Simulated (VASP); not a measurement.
These are PBE GGA, VASP's PBE PAW potentials (set 64) (plane waves; VASP) values and carry that method's errors.

VASP ran on this input.

### POSCAR
```
Fe(110) slab
1
    2.4540831599    -0.0000000000    -0.0000000000
   -0.8180280491     2.3137315222     0.0000000000
   -0.0000000000     0.0000000000    28.8366938060
Fe
7
Direct
  0.5000000000   0.5000000000   0.2915420000
  0.0000000000   0.0000000000   0.3610280000
  0.5000000000   0.5000000000   0.4305140000
  0.0000000000   0.0000000000   0.5000000000
  0.5000000000   0.5000000000   0.5694860000
  0.0000000000   0.0000000000   0.6389720000
  0.5000000000   0.5000000000   0.7084580000
```

INCAR:
```
! general
SYSTEM  = Fe(110) slab
PREC    = Normal
ENCUT   = 400
LREAL   = .FALSE.
LASPH   = .TRUE.

! electronic loop
EDIFF   = 1E-5
NELM    = 100
NELMIN  = 4
ALGO    = Normal
LMAXMIX = 4

! smearing
ISMEAR  = 1
SIGMA   = 0.1

! functional
GGA     = PE

! spin
ISPIN   = 2
MAGMOM  = 7*2.5

! ions
IBRION  = 2
NSW     = 50
ISIF    = 2
EDIFFG  = -0.03

! output
LWAVE   = .TRUE.
LCHARG  = .FALSE.
LORBIT  = 10

! other
LDIPOL  = .TRUE.
IDIPOL  = 3
DIPOL   = 0.5 0.5 0.5
```

**KPOINTS**
```
Automatic mesh
0
Gamma
12 12 1
0 0 0
```

POTCAR, in this order: Fe (PBE.64 set). Program: vasp_std.

The run wrote:

File OSZICAR:
```
       N       E                     dE             d eps       ncg     rms          rms(c)
DAV:   1     0.430070591146E+03    0.43007E+03   -0.20533E+04  7232   0.119E+03
DAV:   2    -0.285106192027E+02   -0.45858E+03   -0.42952E+03  7236   0.321E+02
DAV:   3    -0.605982696373E+02   -0.32088E+02   -0.27937E+02  8024   0.115E+02
DAV:   4    -0.627011663349E+02   -0.21029E+01   -0.19340E+01  7964   0.300E+01
DAV:   5    -0.627797300517E+02   -0.78564E-01   -0.76294E-01  8464   0.452E+00    0.290E+01
DAV:   6    -0.851430645077E+02   -0.22363E+02   -0.12211E+02 10048   0.142E+02    0.633E+01
DAV:   7    -0.784959384020E+02    0.66471E+01   -0.86851E+01 11154   0.136E+02    0.611E+01
DAV:   8    -0.532155570562E+02    0.25280E+02   -0.34411E+01 11472   0.847E+01    0.224E+01
DAV:   9    -0.642477276980E+02   -0.11032E+02   -0.44122E+01 11624   0.853E+01    0.453E+01
DAV:  10    -0.538890597046E+02    0.10359E+02   -0.28860E+01 10098   0.521E+01    0.139E+01
DAV:  11    -0.554610116880E+02   -0.15720E+01   -0.79509E+00 11352   0.430E+01    0.171E+01
DAV:  12    -0.547173844883E+02    0.74363E+00   -0.70060E+00 11434   0.389E+01    0.832E+00
DAV:  13    -0.552896119561E+02   -0.57223E+00   -0.12803E+00  8798   0.115E+01    0.551E+00
DAV:  14    -0.557616712604E+02   -0.47206E+00   -0.98251E-01  8520   0.946E+00    0.261E+00
DAV:  15    -0.558510739991E+02   -0.89403E-01   -0.16402E-01  9128   0.343E+00    0.214E+00
DAV:  16    -0.558770791934E+02   -0.26005E-01   -0.69206E-02  9224   0.362E+00    0.107E+00
DAV:  17    -0.558968639686E+02   -0.19785E-01   -0.21963E-02  8602   0.140E+00    0.876E-01
DAV:  18    -0.559174068928E+02   -0.20543E-01   -0.20204E-02  8408   0.143E+00    0.586E-01
DAV:  19    -0.559253081022E+02   -0.79012E-02   -0.81153E-03  9900   0.139E+00    0.337E-01
DAV:  20    -0.559338700068E+02   -0.85619E-02   -0.32414E-03  8690   0.443E-01    0.254E-01
DAV:  21    -0.559427931394E+02   -0.89231E-02   -0.13520E-03  9226   0.238E-01    0.188E-01
DAV:  22    -0.559517991333E+02   -0.90060E-02   -0.69813E-04  9010   0.165E-01    0.162E-01
DAV:  23    -0.559585080006E+02   -0.67089E-02   -0.23058E-04  8352   0.161E-01    0.145E-01
DAV:  24    -0.559599531098E+02   -0.14451E-02   -0.48667E-05  6224   0.661E-02    0.139E-01
DAV:  25    -0.559613999031E+02   -0.14468E-02   -0.24115E-04  7618   0.743E-02    0.120E-01
DAV:  26    -0.559629072192E+02   -0.15073E-02   -0.12579E-04  7682   0.977E-02    0.866E-02
DAV:  27    -0.559633815306E+02   -0.47431E-03   -0.41438E-05  6682   0.597E-02    0.747E-02
DAV:  28    -0.559628518909E+02    0.52964E-03   -0.22929E-05  4620   0.600E-02    0.598E-02
DAV:  29    -0.559623605426E+02    0.49135E-03   -0.33681E-05  5758   0.542E-02    0.410E-02
DAV:  30    -0.559621820932E+02    0.17845E-03   -0.80911E-06  4060   0.271E-02    0.324E-02
DAV:  31    -0.559621322878E+02    0.49805E-04   -0.32178E-06  3844   0.191E-02    0.242E-02
DAV:  32    -0.559625521354E+02   -0.41985E-03   -0.75608E-06  4986   0.131E-02    0.182E-02
DAV:  33    -0.559633282239E+02   -0.77609E-03   -0.26076E-05  5464   0.338E-02    0.264E-02
DAV:  34    -0.559638862593E+02   -0.55804E-03   -0.50828E-05  6034   0.481E-02    0.826E-03
DAV:  35    -0.559641715438E+02   -0.28528E-03   -0.17665E-05  4726   0.156E-02    0.657E-03
DAV:  36    -0.559643847771E+02   -0.21323E-03   -0.94147E-06  4696   0.892E-03    0.618E-03
DAV:  37    -0.559645019713E+02   -0.11719E-03   -0.56238E-06  4896   0.109E-02    0.750E-03
DAV:  38    -0.559645241351E+02   -0.22164E-04   -0.13691E-06  4242   0.942E-03    0.495E-03
DAV:  39    -0.559645252630E+02   -0.11280E-05   -0.24156E-07  3730   0.411E-03
   1 F= -.55964525E+02 E0= -.55963708E+02  d E =-.559645E+02  mag=    16.3411
       N       E                     dE             d eps       ncg     rms          rms(c)
DAV:   1    -0.559634177246E+02    0.11064E-02   -0.52137E-01  7232   0.315E+00    0.472E-01
DAV:   2    -0.559753951922E+02   -0.11977E-01   -0.36069E-02 11444   0.320E+00    0.132E+00
DAV:   3    -0.559731764512E+02    0.22187E-02   -0.76395E-02 11676   0.439E+00    0.109E+00
DAV:   4    -0.559718203843E+02    0.13561E-02   -0.58353E-02 11366   0.354E+00    0.987E-01
DAV:   5    -0.559660834777E+02    0.57369E-02   -0.18655E-02 11224   0.208E+00    0.111E-01
DAV:   6    -0.559662269158E+02   -0.14344E-03   -0.92322E-04 10732   0.431E-01    0.141E-01
DAV:   7    -0.559661309503E+02    0.95966E-04   -0.32345E-04  9166   0.343E-01    0.475E-02
DAV:   8    -0.559661127431E+02    0.18207E-04   -0.66211E-05  7804   0.119E-01    0.346E-02
DAV:   9    -0.559660850435E+02    0.27700E-04   -0.37985E-05  5660   0.102E-01    0.141E-02
DAV:  10    -0.559660605737E+02    0.24470E-04   -0.56497E-06  4190   0.332E-02    0.149E-02
DAV:  11    -0.559660459816E+02    0.14592E-04   -0.32493E-06  3730   0.275E-02    0.649E-03
DAV:  12    -0.559660320578E+02    0.13924E-04   -0.14211E-06  3698   0.120E-02    0.644E-03
DAV:  13    -0.559660191597E+02    0.12898E-04   -0.14330E-06  3770   0.183E-02    0.803E-03
DAV:  14    -0.559660149017E+02    0.42580E-05   -0.61406E-07  3864   0.639E-03
   2 F= -.55966015E+02 E0= -.55965276E+02  d E =-.148964E-02  mag=    16.3332
```

### OUTCAR
```
------------------------ aborting loop because EDIFF is reached ----------------------------------------
  FORCE on cell =-STRESS in cart. coord.  units (eV):
  Direction    XX          YY          ZZ          XY          YZ          ZX
  --------------------------------------------------------------------------------------
  Total       -1.3494611     -1.6341209     -0.4792409     -0.4025698      0.0000000      0.0000000
  in kB      -13.2045392    -15.9899482     -4.6893941     -3.9391641      0.0000000      0.0000000
  external PRESSURE =     -11.2946272 kB  Pullay stress =       0.0000000 kB
  volume of cell :      163.74
      direct lattice vectors                 reciprocal lattice vectors
     2.454083160  0.000000000  0.000000000     0.407484154  0.144067479  0.000000000
    -0.818028049  2.313731522  0.000000000     0.000000000  0.432202263  0.000000000
     0.000000000  0.000000000 28.836693806     0.000000000  0.000000000  0.034678039
 POSITION                                       TOTAL-FORCE (eV/Angst)
 -----------------------------------------------------------------------------------
      0.81803      1.15687      8.40970        -0.000000     -0.000000      0.016663
      1.63606      2.31373     10.40553         0.000000     -0.000000     -0.016971
      0.81803      1.15687     12.42009        -0.000000      0.000000      0.028164
      0.00000      0.00000     14.41835         0.000000      0.000000     -0.000000
      0.81803      1.15687     16.41660         0.000000     -0.000000     -0.028164
      2.45408      0.00000     18.43116         0.000000      0.000000      0.016971
      0.81803      1.15687     20.42700         0.000000      0.000000     -0.016663
 -----------------------------------------------------------------------------------
    total drift:                                0.000000      0.000000      0.000000
  FREE ENERGIE OF THE ION-ELECTRON SYSTEM (eV)
  ---------------------------------------------------
  free  energy   TOTEN  =       -55.9660149017 eV

  energy  without entropy=      -55.9637969210  energy(sigma->0) =      -55.96527557

 total charge

# of ion       s       p       d       tot
------------------------------------------
    1        0.477   0.400   6.218   7.095
    2        0.484   0.531   6.248   7.264
    3        0.485   0.540   6.235   7.260
    4        0.488   0.545   6.235   7.268
    5        0.485   0.540   6.235   7.260
    6        0.484   0.531   6.248   7.264
    7        0.477   0.400   6.218   7.095
--------------------------------------------------
tot          3.381   3.487  43.638  50.506

 magnetization (x)

# of ion       s       p       d       tot
------------------------------------------
    1       -0.005  -0.018   2.547   2.524
    2       -0.015  -0.054   2.368   2.299
    3       -0.013  -0.057   2.276   2.206
    4       -0.013  -0.058   2.231   2.159
    5       -0.013  -0.057   2.276   2.206
    6       -0.015  -0.054   2.368   2.299
    7       -0.005  -0.018   2.547   2.524
--------------------------------------------------
tot         -0.080  -0.316  16.613  16.217

 reached required accuracy - stopping structural energy minimisation
```
(Selected blocks of OUTCAR.)

CONTCAR:
```
Fe(110) slab
   1.00000000000000
     2.4540831599000001    0.0000000000000000    0.0000000000000000
    -0.8180280491000000    2.3137315221999999    0.0000000000000000
     0.0000000000000000    0.0000000000000000   28.8366938059999995
  Fe
     7
Direct
     0.5000000000000000    0.5000000000000000    0.2916317920068097
     1.0000000000000000    1.0000000000000000    0.3608433494025181
     0.5000000000000000    0.5000000000000000    0.4307045138941040
     0.0000000000000000    0.0000000000000000    0.5000000000000000
     0.5000000000000000    0.5000000000000000    0.5692954861058960
     1.0000000000000000    0.0000000000000000    0.6391566505974819
     0.5000000000000000    0.5000000000000000    0.7083682079931903
```

OUTCAR:
```
 val. band max:        0.4787720476   @ k =   0.0833   0.0833   0.0000

 cond. band min:       0.4892003561   @ k =  -0.4167   0.0833   0.0000


 Fermi energy:         0.4816805649

 spin component 1

 k-point     1 :       0.0000    0.0000    0.0000
  band No.  band energies     occupation
      1      -7.7666      1.00000
      2      -7.2742      1.00000
      3      -6.4914      1.00000
      4      -5.5503      1.00000
      5      -4.7925      1.00000
      6      -4.4767      1.00000
      7      -4.4238      1.00000
      8      -2.8645      1.00000
      9      -2.7563      1.00000
     10      -2.5797      1.00000
     11      -2.3569      1.00000
     12      -2.1466      1.00000
     13      -2.0212      1.00000
     14      -1.9905      1.00000
     15      -1.9873      1.00000
     16      -1.8874      1.00000
     17      -1.8665      1.00000
     18      -1.8302      1.00000
     19      -1.7335      1.00000
     20      -1.6784      1.00000
     21      -1.5055      1.00000
     22      -1.1226      1.00000
     23      -0.8834      1.00000
     24      -0.7881      1.00000
     25      -0.7614      1.00000
     26      -0.7231      1.00000
     27      -0.6631      1.00000
     28      -0.6284      1.00000
     29      -0.6174      1.00000
     30      -0.6048      1.00000
     31      -0.5962      1.00000
     32      -0.5900      1.00000
     33      -0.5688      1.00000
     34      -0.5360      1.00000
     35      -0.4955      1.00000
     36      -0.4617      1.00000
     37      -0.4399      1.00000
     38      -0.4294      1.00000
     39      -0.0742      1.00000
     40       0.3555      1.03526
     41       0.3789      1.02779
     42       0.9011     -0.00000

 k-point     2 :       0.0833   -0.0000    0.0000
  band No.  band energies     occupation
      1      -7.5537      1.00000
      2      -7.0677      1.00000
      3      -6.2943      1.00000
      4      -5.3623      1.00000
...
```

The cell is a thin slab with vacuum, built from Fe (bcc): (110) face.
